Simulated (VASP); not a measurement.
Data:

```
CsI
1.0
    4.66878     0.00000     0.00000
    0.00000     4.66878     0.00000
    0.00000     0.00000     4.66878
Cs I
1 1
Direct
  0.00000   0.00000   0.00000
  0.50000   0.50000   0.50000
```

Level of theory: PBE GGA, VASP's PBE PAW potentials (set 64) (plane waves; VASP). Settings: 480 eV cut-off, 6×6×6 Γ-centred mesh, Gaussian smearing of 0.050 eV, potentials Cs_sv I.

Unless said otherwise, spin-orbit coupling is left out, though it shifts the bands of the heavy elements here.

Each row applies one change to this cell, which was relaxed at other settings and keeps the small stress of the first row; at a fixed cut-off the stress holds a Pulay part, so it need not integrate to ΔE exactly. Stress is in GPa, positive when the cell is compressed; gaps are those on the k-mesh, and 0.00 means metallic.

```
change                                 ΔE (meV/atom)    σxx    σyy    σzz  largest shear component, with its sign (GPa)  largest force (eV/Å)  gap (eV)
-------------------------------------  -------------  -----  -----  -----  --------------------------------------------  --------------------  --------
none                                             0.0   0.01   0.01   0.01                                          0.00                 0.000      3.67
isotropic strain of +1.5 %                       2.7  -0.39  -0.39  -0.39                                          0.00                 0.000      3.55
atom 1 (Cs) moved by -0.050 Å along y            0.3   0.02   0.01   0.02                                          0.00                 0.026      3.67
atom 1 (Cs) moved by -0.075 Å along z            0.7   0.03   0.03   0.02                                          0.00                 0.039      3.67
uniaxial strain of +4.0 % along y                4.9  -0.13  -0.77  -0.13                                          0.00                 0.000      3.49
shear strain γ_yz = -1.5 %                       0.1   0.01   0.01   0.01                                          0.06                 0.000      3.67
isotropic strain of +2.0 %                       4.9  -0.50  -0.50  -0.50                                          0.00                 0.000      3.51
shear strain γ_yz = -0.5 %                       0.0   0.01   0.01   0.01                                          0.02                 0.000      3.67
atom 1 (Cs) moved by 0.025 Å along y             0.1   0.01   0.01   0.01                                          0.00                 0.013      3.67
```

Failed runs are left out, and for metals the shear rows, which the mesh's noise covers.

The compound is CsI in the CsCl type structure.
